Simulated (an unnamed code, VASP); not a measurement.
# Two plane-wave programs on ScSF

Contents of INCAR:

```
ALGO     = Normal         # electronic algorithm
EDIFF    = 1E-6           # SCF threshold, eV
ENCUT    = 520            # plane-wave cutoff, eV
GGA      = PE             # functional
ISIF     = 2              # what is computed and relaxed
ISMEAR   = 0              # smearing method
IVDW     = 12             # dispersion correction
LASPH    = True           # aspherical terms in the spheres
LCHARG   = False          # write CHGCAR
LREAL    = False          # projectors in reciprocal space
LWAVE    = False          # write WAVECAR
NBANDS   = 33             # bands
NELM     = 100            # most SCF steps
PREC     = Accurate       # precision mode
SIGMA    = 0.1            # smearing width, eV
```

Contents of KPOINTS:

```
k-points
0
Gamma
  4 4 2
```

File POSCAR:

```
ScSF
1.0
    0.0000000000      0.0000000000     -3.6106618453
    1.8429226942     -3.1920357407      0.0000000000
   -5.5287680825     -3.1920357407      0.0000000000
Sc S F
2 2 2
Direct
    0.5000000000      0.0000000000      0.6666666667
    0.5000000000      0.5000000000      0.1666666667
    0.0000000000      0.5000000000      0.8333333333
    0.0000000000      0.0000000000      0.3333333333
    0.5000000000      0.5000000000      0.5000000000
    0.5000000000      0.0000000000      0.0000000000
```

Input for the unnamed code:

```yaml
crystal:
  lattice:
    - [0.0, 0.0, -3.6106618453]
    - [1.8429226942, -3.1920357407, 0.0]
    - [-5.5287680825, -3.1920357407, 0.0]
  atoms:
    - { symbol: Sc, position: [0.5, 0.0, 0.6666666667] }
    - { symbol: Sc, position: [0.5, 0.5, 0.1666666667] }
    - { symbol: S, position: [0.0, 0.5, 0.8333333333] }
    - { symbol: S, position: [0.0, 0.0, 0.3333333333] }
    - { symbol: F, position: [0.5, 0.5, 0.5] }
    - { symbol: F, position: [0.5, 0.0, 0.0] }
basis:
  ecutwfc: 420
kpoints:
  mp_grid: { grid: [4, 4, 2] }
hamiltonian:
  xc: pbe
  dispersion: d3bj
scf:
  occupations: { method: gaussian, width: 0.1 }
  lower_state_search: "off"
output:
  forces: true
  stress: true
  eigenvalues: true
```

Alike in both runs: task single point; functional PBE; dispersion D3(BJ); k mesh 4 × 4 × 2; occupations gaussian, width 0.1 eV; no spin polarisation.

|  | VASP | unnamed code |
| --- | --- | --- |
| version | VASP 6.6.1 | unnamed code |
| potentials or method | VASP PAW PBE potentials, release 64 (Sc_sv, S, F) | scalar-relativistic, plane waves, PAW |
| plane-wave cutoff (eV) | 520 | 420 |
| valence electrons in the cell | 48 | 48 |

The unnamed code gave:

- gap on the k mesh at the Fermi level (eV): 1.09
- least direct gap on the mesh (eV): 1.09
- pressure (GPa): 0.1
- largest component of the traceless stress (GPa): 0.06
- rms of the force components (eV/Å): 0.006

Q: What did VASP give for the same quantities?

A: gap on the k mesh at the Fermi level (eV): 1.08; least direct gap on the mesh (eV): 1.08; pressure (GPa): 0.5; largest component of the traceless stress (GPa): 0.29; rms of the force components (eV/Å): 0.006.

Atom by atom the forces differ by 0.000 eV/Å (rms over components).

Caveats: the k mesh is coarse (spacing up to 0.49 Å⁻¹), so the values aren't converged.

Cost of the runs:

|  | unnamed code | VASP |
| --- | --- | --- |
| wall time | 3.1 s | not given |
| run on | 1 thread | 1 core |
| processor | Arm Neoverse V2 | AMD EPYC 7R43 (Zen 3) |
| launch command | `dft run input.yaml --threads 1 --pin off --max-ram 2048MiB --backend cpu --events-out ev --progress --plain --runs-dir out` | `mpirun -np 1 vasp_std > vasp.out` |

Each run was timed once on a host shared with other jobs, which can slow it. A time includes anything else that the run computed. The unnamed code was a development build. These times show the scale of the cost.
